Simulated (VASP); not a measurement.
# Sc on the Fe site in a supercell of Fe, part 3 of 4

Aim: the formation energy and local structure of Sc on the Fe site in Fe.

VASP 6.6.1, plane waves and PAW; the level of theory is named at each step.

So far. Step 2 (The host at zero pressure): The run ended after 4 ionic steps, 0.053 eV below its first step, once forces and stress met EDIFFG = -0.02. Step 3 (Relax the host again, on a new basis): The start already met the threshold, so nothing moved.

### Step 4. The supercell without the defect (continued)

Level of this step: PBEsol, spin-polarised from a ferromagnetic start; plane waves and PAW (Fe) (VASP).

Parts of OUTCAR (step 4):

```text
  LATTYP: Found a simple cubic cell.
 ALAT       =     8.3518198692

The static configuration has the point symmetry O_h .

 Found      4 irreducible k-points:

   k-points           NKPTS =      4   k-points in BZ     NKDIM =      4   number of bands    NBANDS=    358

   dimension x,y,z NGX =    36 NGY =   36 NGZ =   36
   dimension x,y,z NGXF=    72 NGYF=   72 NGZF=   72

   ENCUT  =  300.0 eV  22.05 Ry    4.70 a.u.  11.80 11.80 11.80*2*pi/ulx,y,z

   NELECT =     432.0000    total number of electrons

 E-fermi :   6.2472

 spin component 1
 k-point     1 :       0.1250    0.1250    0.1250
  band No.  band energies     occupation
    ...
    268       5.9803      1.03387
    269       6.0071      1.03536
    270       6.0071      1.03536
    271       6.0071      1.03536
    272       6.2442      0.51268
    273       6.3534      0.11323
    274       6.3534      0.11323
    275       6.3534      0.11323
    276       6.3941      0.02854
    277       6.3941      0.02854
    ...

 k-point     2 :       0.3750    0.1250    0.1250
  band No.  band energies     occupation
    ...
    266       6.1865      0.74406
    267       6.2066      0.66760
    268       6.2066      0.66760
    269       6.2160      0.63005
    270       6.2379      0.53899
    271       6.2478      0.49729
    272       6.2478      0.49729
    273       6.2763      0.37813
    274       6.3166      0.22506
    275       6.3166      0.22506
    ...

 k-point     3 :       0.3750    0.3750    0.1250
  band No.  band energies     occupation
    ...
    272       6.1086      0.95730
    273       6.1086      0.95730
    274       6.1880      0.73863
    275       6.2303      0.57104
    276       6.2303      0.57104
    277       6.2520      0.47949
    278       6.2520      0.47949
    279       6.3454      0.13481
    280       6.3454      0.13481
    281       6.3881      0.03852
    ...

 k-point     4 :       0.3750    0.3750    0.3750
  band No.  band energies     occupation
    ...
    272       6.1819      0.76052
    273       6.2419      0.52242
    274       6.2419      0.52242
    275       6.2419      0.52242
    276       6.2563      0.46151
    277       6.2563      0.46151
    278       6.2563      0.46151
    279       6.4521     -0.02751
    280       6.4521     -0.02751
    281       6.4521     -0.02751
    ...

  Total        2.3192231      2.3192231      2.3192231     -0.0000000      0.0000000      0.0000000
  in kB        6.3783706      6.3783706      6.3783706     -0.0000000      0.0000000      0.0000000
  external PRESSURE =       6.3783706 kB  Pullay stress =       0.0000000 kB

  energy-cutoff  :      300.00
  volume of cell :      582.56
      direct lattice vectors                 reciprocal lattice vectors
     8.351819869  0.000000000  0.000000000     0.119734383  0.000000000  0.000000000
     0.000000000  8.351819869  0.000000000     0.000000000  0.119734383  0.000000000
     0.000000000  0.000000000  8.351819869     0.000000000  0.000000000  0.119734383

 POSITION                                       TOTAL-FORCE (eV/Angst)
 -----------------------------------------------------------------------------------
      0.00000      0.00000      0.00000        -0.000000     -0.000000      0.000000
      2.78394      0.00000      0.00000        -0.000000     -0.000000      0.000000
      5.56788      0.00000      0.00000        -0.000000     -0.000000      0.000000
      0.00000      2.78394      0.00000        -0.000000     -0.000000      0.000000
      0.00000      0.00000      2.78394        -0.000000     -0.000000     -0.000000
      1.39197      1.39197      1.39197        -0.000000     -0.000000      0.000000
      2.78394      2.78394      0.00000         0.000000      0.000000      0.000000
      2.78394      0.00000      2.78394         0.000000     -0.000000     -0.000000
      4.17591      1.39197      1.39197        -0.000000     -0.000000      0.000000
      5.56788      2.78394      0.00000        -0.000000      0.000000      0.000000
      5.56788      0.00000      2.78394        -0.000000     -0.000000     -0.000000
      6.95985      1.39197      1.39197         0.000000     -0.000000      0.000000
      0.00000      5.56788      0.00000        -0.000000     -0.000000      0.000000
      0.00000      2.78394      2.78394        -0.000000      0.000000     -0.000000
      1.39197      4.17591      1.39197        -0.000000     -0.000000      0.000000
      2.78394      5.56788      0.00000        -0.000000     -0.000000      0.000000
      0.00000      0.00000      5.56788        -0.000000     -0.000000      0.000000
      1.39197      1.39197      4.17591        -0.000000     -0.000000      0.000000
      2.78394      2.78394      2.78394         0.000000      0.000000      0.000000
      4.17591      4.17591      1.39197        -0.000000     -0.000000      0.000000
      5.56788      5.56788      0.00000        -0.000000     -0.000000      0.000000
      2.78394      0.00000      5.56788        -0.000000     -0.000000      0.000000
      4.17591      1.39197      4.17591        -0.000000     -0.000000      0.000000
      5.56788      2.78394      2.78394        -0.000000      0.000000     -0.000000
      6.95985      4.17591      1.39197        -0.000000     -0.000000      0.000000
      5.56788      0.00000      5.56788        -0.000000     -0.000000      0.000000
      6.95985      1.39197      4.17591         0.000000     -0.000000      0.000000
      0.00000      5.56788      2.78394        -0.000000     -0.000000     -0.000000
      1.39197      6.95985      1.39197        -0.000000      0.000000      0.000000
      0.00000      2.78394      5.56788        -0.000000      0.000000      0.000000
      1.39197      4.17591      4.17591        -0.000000     -0.000000      0.000000
      2.78394      5.56788      2.78394         0.000000     -0.000000      0.000000
      4.17591      6.95985      1.39197        -0.000000      0.000000      0.000000
      1.39197      1.39197      6.95985        -0.000000     -0.000000      0.000000
      2.78394      2.78394      5.56788         0.000000     -0.000000      0.000000
      4.17591      4.17591      4.17591        -0.000000     -0.000000      0.000000
      5.56788      5.56788      2.78394        -0.000000     -0.000000     -0.000000
      6.95985      6.95985      1.39197         0.000000     -0.000000      0.000000
[...]
-----------------------------------------------------------------------------------
    total drift:                                0.000000      0.000000     -0.000000

  FREE ENERGIE OF THE ION-ELECTRON SYSTEM (eV)
  ---------------------------------------------------
  free  energy   TOTEN  =      -481.9071359593 eV

  energy  without entropy=     -481.9616610259  energy(sigma->0) =     -481.92531098

 total charge
# of ion       s       p       d       tot
------------------------------------------
    1        0.513   0.595   6.271   7.379
    2        0.513   0.595   6.271   7.379
    3        0.513   0.595   6.271   7.379
    4        0.513   0.595   6.271   7.379
    5        0.513   0.595   6.271   7.379
    6        0.513   0.595   6.271   7.379
    7        0.513   0.595   6.271   7.379
    8        0.513   0.595   6.271   7.379
    9        0.513   0.595   6.271   7.379
   10        0.513   0.595   6.271   7.379
   11        0.513   0.595   6.271   7.379
   12        0.513   0.595   6.271   7.379
   13        0.513   0.595   6.271   7.379
   14        0.513   0.595   6.271   7.379
   15        0.513   0.595   6.271   7.379
   16        0.513   0.595   6.271   7.379
   17        0.513   0.595   6.271   7.379
   18        0.513   0.595   6.271   7.379
   19        0.513   0.595   6.271   7.379
   20        0.513   0.595   6.271   7.379
   21        0.513   0.595   6.271   7.379
   22        0.513   0.595   6.271   7.379
   23        0.513   0.595   6.271   7.379
   24        0.513   0.595   6.271   7.379
   25        0.513   0.595   6.271   7.379
   26        0.513   0.595   6.271   7.379
   27        0.513   0.595   6.271   7.379
   28        0.513   0.595   6.271   7.379
   29        0.513   0.595   6.271   7.379
   30        0.513   0.595   6.271   7.379
   31        0.513   0.595   6.271   7.379
   32        0.513   0.595   6.271   7.379
   33        0.513   0.595   6.271   7.379
   34        0.513   0.595   6.271   7.379
   35        0.513   0.595   6.271   7.379
   36        0.513   0.595   6.271   7.379
   37        0.513   0.595   6.271   7.379
[...]
--------------------------------------------------
tot         27.714  32.109 338.640 398.463

 magnetization (x)
# of ion       s       p       d       tot
------------------------------------------
    1       -0.013  -0.049   2.165   2.103
    2       -0.013  -0.049   2.165   2.103
    3       -0.013  -0.049   2.165   2.103
    4       -0.013  -0.049   2.165   2.103
    5       -0.013  -0.049   2.165   2.103
    6       -0.013  -0.049   2.165   2.103
    7       -0.013  -0.049   2.165   2.103
    8       -0.013  -0.049   2.165   2.103
    9       -0.013  -0.049   2.165   2.103
   10       -0.013  -0.049   2.165   2.103
   11       -0.013  -0.049   2.165   2.103
   12       -0.013  -0.049   2.165   2.103
   13       -0.013  -0.049   2.165   2.103
   14       -0.013  -0.049   2.165   2.103
   15       -0.013  -0.049   2.165   2.103
   16       -0.013  -0.049   2.165   2.103
   17       -0.013  -0.049   2.165   2.103
   18       -0.013  -0.049   2.165   2.103
   19       -0.013  -0.049   2.165   2.103
   20       -0.013  -0.049   2.165   2.103
   21       -0.013  -0.049   2.165   2.103
   22       -0.013  -0.049   2.165   2.103
   23       -0.013  -0.049   2.165   2.103
   24       -0.013  -0.049   2.165   2.103
   25       -0.013  -0.049   2.165   2.103
   26       -0.013  -0.049   2.165   2.103
   27       -0.013  -0.049   2.165   2.103
   28       -0.013  -0.049   2.165   2.103
   29       -0.013  -0.049   2.165   2.103
   30       -0.013  -0.049   2.165   2.103
   31       -0.013  -0.049   2.165   2.103
   32       -0.013  -0.049   2.165   2.103
   33       -0.013  -0.049   2.165   2.103
   34       -0.013  -0.049   2.165   2.103
   35       -0.013  -0.049   2.165   2.103
   36       -0.013  -0.049   2.165   2.103
   37       -0.013  -0.049   2.165   2.103
[...]
--------------------------------------------------
tot         -0.692  -2.663 116.900 113.544

[... 1 part as in an earlier step ...]

[... 7 further parts left out ...]
```

The magnetic state follows from one typed start and may not be the lowest.

This step gave:

| Quantity | Value |
| --- | --- |
| electronic cycles | 15 |
| electrons | 432 |
| free energy (TOTEN) | -481.9071 eV |
| energy at zero smearing | -481.9253 eV |
| Fermi energy | 6.247 eV |
| moment of the cell, from the last line of the log | 114.6 μB |

Spin moment in the PAW sphere by element, in μB:

| element | atoms | mean | spread (r.m.s.) | least | largest |
| --- | --- | --- | --- | --- | --- |
| Fe | 54 | 2.10 | 0.00 | 2.10 | 2.10 |

The atoms farthest from the mean of their element:

| atom | x, y, z (Å) | spin moment in the PAW sphere (μB) |
| --- | --- | --- |
| Fe1 | 0.00, 0.00, 0.00 | 2.10 |
| Fe2 | 2.78, 0.00, 0.00 | 2.10 |
| Fe3 | 5.57, 0.00, 0.00 | 2.10 |
| Fe4 | 0.00, 2.78, 0.00 | 2.10 |
| Fe5 | 0.00, 0.00, 2.78 | 2.10 |
| Fe6 | 1.39, 1.39, 1.39 | 2.10 |
| Fe7 | 2.78, 2.78, 0.00 | 2.10 |
| Fe8 | 2.78, 0.00, 2.78 | 2.10 |

The total moment is the log's last value; OUTCAR's line is one cycle older.

The host is treated as a metal, as its relaxation found a gap under 0.3 eV or none, and only the neutral defect is run.

### Step 5. Reference Sc

This step: PBEsol; plane waves and PAW (Sc_sv) (VASP 6.6.1).

System of this step: Sc. The structure is hexagonal, space group P6_3/mmc (No. 194). Conventional cell: a = 3.310 Å, b = 3.310 Å, c = 5.276 Å, α = 90.00°, β = 90.00°, γ = 120.00°. Nearest to Sc lie 12 Sc at 3.26 to 3.31 Å.

The reference for Sc is its crystal, relaxed at the cutoff of the large cell.

INCAR reads:

```
SYSTEM = Sc
PREC = Normal
ENCUT = 300
EDIFF = 1E-05
NELM = 120
ISMEAR = 1
SIGMA = 0.1
LREAL = Auto
ALGO = Fast
GGA = PS
NBANDS = 17
LORBIT = 11
LWAVE = .FALSE.
LCHARG = .FALSE.
KPAR = 8
IBRION = 2
NSW = 25
ISIF = 3
EDIFFG = -0.02
POTIM = 0.4
```

POSCAR reads:

```
Sc
1.0
    3.3100000000      0.0000000000      0.0000000000
   -1.6550000000      2.8665440865      0.0000000000
    0.0000000000      0.0000000000      5.2761400000
Sc
2
Direct
    0.0000000000      0.0000000000      0.0000000000
    0.3333333333      0.6666666667      0.5000000000
```

KPOINTS reads:

```
Automatic mesh
0
Gamma
9 9 5
0 0 0
```

PAW data sets: Sc_sv (PBE family, release 64).

Run with:

```bash
mpirun -np 8 vasp_std
```

Output:

```text
[banner, memory and clock lines left out]
running    8 mpi-ranks, on    1 nodes
 distrk:  each k-point on    1 cores,    8 groups
 distr:  one band on    1 cores,    1 groups

 POSCAR found type information on POSCAR Sc
 POSCAR found :  1 types and       2 ions
 [... a notice as in an earlier step ...]

|                                                                             |
|               ----> ADVICE to this user running VASP <----                  |
|                                                                             |
|     You have a (more or less) 'small supercell' and for smaller cells       |
|     it is recommended to use the reciprocal-space projection scheme!        |
|     The real-space optimization is not efficient for small cells and it     |
|     is also less accurate ...                                               |
|     Therefore, set LREAL=.FALSE. in the INCAR file.                         |
|                                                                             |

 [... a notice as in an earlier step ...]

 LDA part: xc-table for (Slater+PW92), standard interpolation
 POSCAR, INCAR and KPOINTS ok, starting setup
 FFT: planning ... GRIDC
 FFT: planning ... GRID_SOFT
 FFT: planning ... GRID
 WAVECAR not read
 entering main loop
       N       E                     dE             d eps       ncg     rms          rms(c)
DAV:   1     0.189624715786E+03    0.18962E+03   -0.85084E+03  1328   0.906E+02
DAV:   2    -0.775627323522E+01   -0.19738E+03   -0.19582E+03  1424   0.486E+02
DAV:   3    -0.146672699520E+02   -0.69110E+01   -0.66492E+01  1997   0.858E+01
DAV:   4    -0.147877980456E+02   -0.12053E+00   -0.12026E+00  1714   0.110E+01
DAV:   5    -0.147900674635E+02   -0.22694E-02   -0.22690E-02  2096   0.135E+00    0.773E+00
RMM:   6    -0.132857468380E+02    0.15043E+01   -0.20847E+00  1265   0.189E+01    0.268E+00
RMM:   7    -0.132007137404E+02    0.85033E-01   -0.39355E+00  1394   0.147E+01    0.150E+00
RMM:   8    -0.131703506295E+02    0.30363E-01   -0.25250E-01  1294   0.576E+00    0.524E-01
RMM:   9    -0.131786474108E+02   -0.82968E-02   -0.14254E-01  1432   0.219E+00    0.138E-01
RMM:  10    -0.131803219458E+02   -0.16745E-02   -0.23821E-02  1436   0.890E-01    0.655E-02
RMM:  11    -0.131807389494E+02   -0.41700E-03   -0.56706E-03  1386   0.520E-01    0.297E-02
RMM:  12    -0.131808895400E+02   -0.15059E-03   -0.16332E-03  1503   0.249E-01    0.102E-02
RMM:  13    -0.131809402471E+02   -0.50707E-04   -0.50645E-04  1259   0.129E-01    0.110E-02
RMM:  14    -0.131809423656E+02   -0.21185E-05   -0.97569E-05  1050   0.688E-02
   1 F= -.13180942E+02 E0= -.13180158E+02  d E =-.131809E+02
 curvature:   0.00 expect dE= 0.000E+00 dE for cont linesearch  0.000E+00
 trial: gam= 0.00000 g(F)=  0.541E-46 g(S)=  0.626E-01 ort = 0.000E+00 (trialstep = 0.100E+01)
 search vector abs. value=  0.626E-01
 bond charge predicted
       N       E                     dE             d eps       ncg     rms          rms(c)
DAV:   1    -0.139630281957E+02   -0.78209E+00   -0.21928E+01  1520   0.653E+01    0.598E+00
RMM:   2    -0.132524968491E+02    0.71053E+00   -0.13412E+00  1305   0.162E+01    0.218E+00
RMM:   3    -0.132188614493E+02    0.33635E-01   -0.13677E+00  1375   0.109E+01    0.100E+00
RMM:   4    -0.132147632681E+02    0.40982E-02   -0.74886E-02  1394   0.368E+00    0.309E-01
RMM:   5    -0.132164703907E+02   -0.17071E-02   -0.30223E-02  1476   0.139E+00    0.588E-02
RMM:   6    -0.132170668204E+02   -0.59643E-03   -0.64683E-03  1516   0.645E-01    0.640E-02
RMM:   7    -0.132171489031E+02   -0.82083E-04   -0.89892E-04  1439   0.193E-01    0.313E-02
RMM:   8    -0.132171170294E+02    0.31874E-04   -0.24362E-04  1257   0.208E-01    0.769E-03
RMM:   9    -0.132171253293E+02   -0.82999E-05   -0.88692E-05  1034   0.769E-02
   2 F= -.13217125E+02 E0= -.13216501E+02  d E =-.361830E-01
[...]
3 F= -.13217481E+02 E0= -.13216903E+02  d E =-.365384E-01
[...]
4 F= -.13217490E+02 E0= -.13216904E+02  d E =-.365480E-01
[...]
5 F= -.13218730E+02 E0= -.13218251E+02  d E =-.123960E-02
 trial-energy change:   -0.001240  1 .order   -0.001224   -0.001570   -0.000878
 step:   2.3160(harm=  2.3160)  dis= 0.00000  next Energy=   -13.219271 (dE=-0.178E-02)
 bond charge predicted
       N       E                     dE             d eps       ncg     rms          rms(c)
DAV:   1    -0.132230671129E+02   -0.43425E-02   -0.46747E-01  1254   0.133E+01    0.485E-01
RMM:   2    -0.132204702841E+02    0.25968E-02   -0.22100E-02  1363   0.242E+00    0.276E-01
RMM:   3    -0.132192110393E+02    0.12592E-02   -0.86447E-03  1365   0.947E-01    0.539E-02
RMM:   4    -0.132192543680E+02   -0.43329E-04   -0.70180E-04  1487   0.335E-01    0.274E-02
RMM:   5    -0.132192632192E+02   -0.88512E-05   -0.11077E-04  1071   0.107E-01    0.121E-02
RMM:   6    -0.132192643327E+02   -0.11135E-05   -0.22409E-05   859   0.726E-02
   6 F= -.13219264E+02 E0= -.13218882E+02  d E =-.177400E-02
 curvature:  -1.18 expect dE=-0.800E-05 dE for cont linesearch -0.547E-05
 trial: gam= 0.00000 g(F)=  0.211E-48 g(S)=  0.681E-05 ort =-0.852E-04 (trialstep = 0.128E+01)
 search vector abs. value=  0.681E-05
 reached required accuracy - stopping structural energy minimisation
```

Wall time 4.2 s (8 MPI ranks of Intel Xeon Platinum 8488C (Sapphire Rapids), shared host); peak memory 0.95 GiB; 28 s of CPU time.

Parts of OUTCAR (step 5):

```text
   k-points           NKPTS =     36   k-points in BZ     NKDIM =     36   number of bands    NBANDS=     17

   ENCUT  =  300.0 eV  22.05 Ry    4.70 a.u.   4.67  4.67  7.45*2*pi/ulx,y,z

   NELECT =      22.0000    total number of electrons

 E-fermi :   3.8721

 k-point     1 :       0.0000    0.0000    0.0000
  band No.  band energies     occupation
    ...
      6     -23.6958      2.00000
      7     -23.6958      2.00000
      8     -23.6623      2.00000
      9      -1.3633      2.00000
     10       2.1538      2.00000
     11       4.6239     -0.00000
     12       5.5053     -0.00000
     13       5.5053     -0.00000
     14       5.8041     -0.00000
     15       5.9932      0.00000
    ...

  Total       -0.0010842     -0.0010842      0.0187190      0.0000000      0.0000000     -0.0000000
  in kB       -0.0370061     -0.0370061      0.6388961      0.0000000      0.0000000     -0.0000000
  external PRESSURE =       0.1882947 kB  Pullay stress =       0.0000000 kB

 POSITION                                       TOTAL-FORCE (eV/Angst)
 -----------------------------------------------------------------------------------
     -1.63399      2.83016     -0.00000         0.000000      0.000000     -0.000000
     -0.00000      1.88677      2.53771        -0.000000      0.000000      0.000000
 -----------------------------------------------------------------------------------
    total drift:                                0.000001     -0.000000     -0.000000

  FREE ENERGIE OF THE ION-ELECTRON SYSTEM (eV)
  ---------------------------------------------------
  free  energy   TOTEN  =       -13.2192643327 eV

  energy  without entropy=      -13.2181159060  energy(sigma->0) =      -13.21888152

[... 1 part as in an earlier step ...]

[... 15 further parts left out ...]
```

CONTCAR:

```
Sc
   1.00000000000000
     3.2679859922526528    0.0000000000000000   -0.0000000000000000
    -1.6339929961263264    2.8301588884770270   -0.0000000000000000
     0.0000000000000000    0.0000000000000000    5.0754132250530528
  Sc
     2
Direct
     0.0000000000000000    1.0000000000000000    0.0000000000000000
     0.3333333332999970    0.6666666667000030    0.5000000000000000
```

The k-mesh is coarse for a metal. The run keeps the 24 symmetry operations of its start, so it cannot find a distortion of lower symmetry.

Step by step:

| step | energy less that of the first step (eV) | largest force (eV/Å) | pressure (GPa) | volume (Å³) |
| --- | --- | --- | --- | --- |
| 1 | 0.0000 | 0.0000 | -3.25 | 50.06 |
| 2 | -0.0362 | 0.0000 | -0.32 | 47.18 |
| 3 | -0.0365 | 0.0000 | 0.21 | 46.82 |
| 4 | -0.0365 | 0.0000 | 0.09 | 46.88 |
| 5 | -0.0378 | 0.0000 | 0.08 | 46.91 |
| 6 | -0.0383 | 0.0000 | 0.02 | 46.94 |

| conventional cell, symmetrised | before | after | change |
| --- | --- | --- | --- |
| a (Å) | 3.310 | 3.268 | -1.3 % |
| b (Å) | 3.310 | 3.268 | -1.3 % |
| c (Å) | 5.276 | 5.075 | -3.8 % |
| volume (Å³/atom) | 25.03 | 23.47 | -6.2 % |

The relaxed structure:

```xyz
2
Lattice="3.2680 0.0000 0.0000 -1.6340 2.8302 0.0000 0.0000 0.0000 5.0754" Properties=species:S:1:pos:R:3 pbc="T T T"
Sc    0.0000    0.0000    0.0000
Sc    0.0000    1.8868    2.5377
```

This step gave:

```
electronic cycles       : 44
electrons               : 22
free energy (TOTEN)     : -13.22 eV
energy at zero smearing : -13.22 eV
Fermi energy            : 3.872 eV
```

The run ended after 6 ionic steps, 0.038 eV below its first step, once forces and stress met EDIFFG = -0.02.

The edges of the cell as typed change unequally, by -3.8 to -1.3 %. In a metal that hangs on the k mesh, which was not refined here; the energy is less touched by it than the shape.

Energy at zero smearing: -13.21888 eV.

(Part 3 of 4 ends here.)

[Lines on the potential files, build, host, timing and source positions are cut from VASP's logs without a mark.]

[Logs are printed without paths, hosts, clocks, repeated set-up lines and the standing remarks that a program may print on its own settings, such as how far it seeks lower states.]

[Hosts, paths, dates, database ids (printed as entryN), source tags and the programs' standing remarks are cut or masked in the printed files.]

[In band tables of VASP the shares of atoms and orbitals are scaled to a sum of 1 inside the atoms' spheres.]

[Runs that stopped without an error message from VASP are left out.]
